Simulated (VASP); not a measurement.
Here is a VASP 6.6.1 calculation.

Contents of POSCAR:

```
KS2I
1.0
    3.9217060000      6.2502880000      0.0000000000
    3.9217060000     -6.2502880000      0.0000000000
    2.3784690000      0.0000000000     -5.5227420000
I K S
2 2 4
Direct
    0.9990000000      0.0010000000      0.7500000000
    0.0010000000      0.9990000000      0.2500000000
    0.3500000000      0.6500000000      0.7500000000
    0.6500000000      0.3500000000      0.2500000000
    0.3130000000      0.0830000000      0.8780000000
    0.9170000000      0.6870000000      0.6220000000
    0.6870000000      0.9170000000      0.1220000000
    0.0830000000      0.3130000000      0.3780000000
```

File INCAR.step1:

```
SYSTEM = KS2I
PREC = Accurate
ENCUT = 520
ISMEAR = 0
SIGMA = 0.0172
LREAL = .False.
LASPH = .True.
NELM = 80
NBANDS = 38
GGA = PE
ALGO = Normal
EDIFF = 1E-4
LWAVE = .True.
LCHARG = .False.
```

INCAR.step2

```
SYSTEM = KS2I
PREC = Accurate
ENCUT = 520
EDIFF = 1E-6
ISMEAR = 0
SIGMA = 0.0172
LREAL = .False.
LASPH = .True.
NELM = 80
ALGO = Normal
ISIF = 2
LWAVE = .False.
LCHARG = .True.
METAGGA = R2SCAN
LMIXTAU = .True.
LELF = .True.
LVHAR = .True.
NBANDS = 38
ISTART = 1
```

The input KPOINTS:

```
regular mesh
0
Gamma
  3 3 3
  0 0 0
```

Potentials or basis: VASP PAW PBE potentials, release 64 (I, K_sv, S).

Launch:

```bash
$ cat potpaw_PBE.64/I/POTCAR potpaw_PBE.64/K_sv/POTCAR potpaw_PBE.64/S/POTCAR > POTCAR
$ cp INCAR.step1 INCAR
$ mpirun -np 1 vasp_std > vasp.out
$ cp INCAR.step2 INCAR
$ mpirun -np 1 vasp_std > vasp.out
```

Problem. Predict the pressure.

Solution. 7.1 GPa.

Problem. Predict the band gap on the k mesh.

Solution. 0.07 eV, indirect (least direct gap 0.12 eV).

Problem. Estimate the largest force.

Solution. 3.031 eV/Å.

Stress tensor (GPa, compression positive):
```
 3.60  0.00 -0.63
 0.00  4.68  0.00
-0.63  0.00 13.13
```

Caveat: the PAW data sets were made with another functional, which shifts forces and pressure a little; spin-orbit coupling is left out, which moves the levels of the heavy elements; an odd mesh through Γ misses points on the zone boundary, where band edges often lie. r2SCAN opens gaps a little over a GGA but as a rule still falls short of measured ones.

Run time: the r2SCAN single point behind this (8 atoms in its input) took 4.5 min of wall time on one MPI rank of Intel Xeon Platinum 8488C (Sapphire Rapids). The host was shared with other jobs.
